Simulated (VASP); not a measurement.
Method: RPBE GGA, VASP's PBE PAW potentials (set 64) (plane waves; VASP).

VASP input:

**INCAR**
```
ALGO  =  All
EDIFF  =  1E-6
ENCUT  =  520
GGA  =  RP
ISMEAR  =  0
ISPIN  =  2
ISYM  =  0
LASPH  =  .True.
LCHARG  =  .False.
LORBIT  =  10
LREAL  =  .False.
LWAVE  =  .False.
MAGMOM  =  3
NELM  =  200
NUPDOWN  =  3
PREC  =  Normal
SIGMA  =  0.01
SYSTEM  =  P atom
```

### POSCAR
```
P atom
1
   12.0000000000     0.0000000000     0.0000000000
    0.0000000000    12.5000000000     0.0000000000
    0.0000000000     0.0000000000    13.0000000000
P
1
Direct
  0.0000000000   0.0000000000   0.0000000000
```

KPOINTS:
```
Automatic
0
Gamma
1 1 1
```

POTCAR, in this order: P (PBE.64 set). Program: vasp_gam. Read from the step before: WAVECAR.

What VASP printed:

### OUTCAR
```
 ion  position               nearest neighbor table
   1  0.000  0.000  0.000-
 Subroutine IBZKPT returns following result:
 Found      1 irreducible k-points:

 Following reciprocal coordinates:
            Coordinates               Weight
  0.000000  0.000000  0.000000      1.000000
   k-points           NKPTS =      1   k-points in BZ     NKDIM =      1   number of bands    NBANDS=      8
   number of dos      NEDOS =    301   number of ions     NIONS =      1
   total plane-waves  NPLWV = 392000
   dimension x,y,z NGX =    70 NGY =   70 NGZ =   80
   dimension x,y,z NGXF=   140 NGYF=  140 NGZF=  160
   ions per type =               1
   PREC   = normal    normal or accurate (medium, high low for compatibility)
   ISTART =      1    job   : 0-new  1-cont  2-samecut
   ICHARG =      0    charge: 1-file 2-atom 10-const
   ISPIN  =      2    spin polarized calculation?
   LNONCOLLINEAR =      F non collinear calculations
   LSORBIT =      F    spin-orbit coupling
   INIWAV =      1    electr: 0-lowe 1-rand  2-diag
   ENCUT  =  520.0 eV  38.22 Ry    6.18 a.u.  22.31 23.24 24.17*2*pi/ulx,y,z
   NELM   =    200;   NELMIN=  2; NELMDL=  0     # of ELM steps
   EDIFF  = 0.1E-05   stopping-criterion for ELM
   LREAL  =      F    real-space projection
...
```

**OSZICAR**
```
       N       E                     dE             d eps       ncg     rms           ort
SDA:   1    -0.192734860748E+01   -0.19273E+01    0.00000E+00     8   0.873E-02   0.000E+00
CGA:   2    -0.193059242540E+01   -0.32438E-02   -0.32418E-02     8   0.174E-02   0.895E-05
CGA:   3    -0.193112775115E+01   -0.53533E-03   -0.53555E-03     8   0.232E-03  -0.159E-05
CGA:   4    -0.193119801787E+01   -0.70267E-04   -0.69930E-04     8   0.331E-04   0.446E-05
CGA:   5    -0.193120959219E+01   -0.11574E-04   -0.11592E-04     8   0.829E-05  -0.179E-06
SDA:   6    -0.193121303998E+01   -0.34478E-05   -0.41096E-05     8   0.466E-05  -0.261E-05
CGA:   7    -0.193121396124E+01   -0.92127E-06   -0.94154E-06     8   0.427E-06   0.297E-06
   1 F= -.19312140E+01 E0= -.19312140E+01  d E =-.695010E-27  mag=     3.0000
```

### OUTCAR
```
------------------------ aborting loop because EDIFF is reached ----------------------------------------
  FORCE on cell =-STRESS in cart. coord.  units (eV):
  Direction    XX          YY          ZZ          XY          YZ          ZX
  --------------------------------------------------------------------------------------
  Total       -0.0043016     -0.0045323     -0.0044698     -0.0000001     -0.0000000      0.0000000
  in kB       -0.0035343     -0.0037238     -0.0036725     -0.0000001     -0.0000000      0.0000000
  external PRESSURE =      -0.0036435 kB  Pullay stress =       0.0000000 kB
  volume of cell :     1950.00
      direct lattice vectors                 reciprocal lattice vectors
    12.000000000  0.000000000  0.000000000     0.083333333  0.000000000  0.000000000
     0.000000000 12.500000000  0.000000000     0.000000000  0.080000000  0.000000000
     0.000000000  0.000000000 13.000000000     0.000000000  0.000000000  0.076923077
 POSITION                                       TOTAL-FORCE (eV/Angst)
 -----------------------------------------------------------------------------------
      0.00000      0.00000      0.00000         0.000000     -0.000001     -0.000000
 -----------------------------------------------------------------------------------
    total drift:                                0.000000     -0.000001     -0.000000
  FREE ENERGIE OF THE ION-ELECTRON SYSTEM (eV)
  ---------------------------------------------------
  free  energy   TOTEN  =        -1.9312139612 eV

  energy  without entropy=       -1.9312139612  energy(sigma->0) =       -1.93121396

 total charge

# of ion       s       p       d       tot
------------------------------------------
    1        1.153   1.195   0.000   2.348

 magnetization (x)

# of ion       s       p       d       tot
------------------------------------------
    1        0.022   1.195   0.000   1.217
```
(Selected blocks of OUTCAR.)

**OUTCAR**
```
 val. band max:       -6.1680423984   @ k =   0.0000   0.0000   0.0000

 cond. band min:      -3.5633081372   @ k =   0.0000   0.0000   0.0000


 Fermi energy:        -6.0918137846

 spin component 1

 k-point     1 :       0.0000    0.0000    0.0000
  band No.  band energies     occupation
      1     -14.6942      1.00000
      2      -6.1681      1.00000
      3      -6.1681      1.00000
      4      -6.1680      1.00000
      5      -0.5769      0.00000
      6       0.4957      0.00000
      7       0.5465      0.00000
      8       0.5492      0.00000

 Fermi energy:       -11.7837579546

 spin component 2

 k-point     1 :       0.0000    0.0000    0.0000
  band No.  band energies     occupation
      1     -11.8635      1.00000
      2      -3.5633      0.00000
      3      -3.5633      0.00000
      4      -3.5632      0.00000
      5      -0.0065      0.00000
      6       0.8824      0.00000
      7       0.9619      0.00000
      8       0.9858      0.00000
```

The atom is in its quartet ground state: the three 3p electrons all have spin up.

The cell is a free atom in a box.
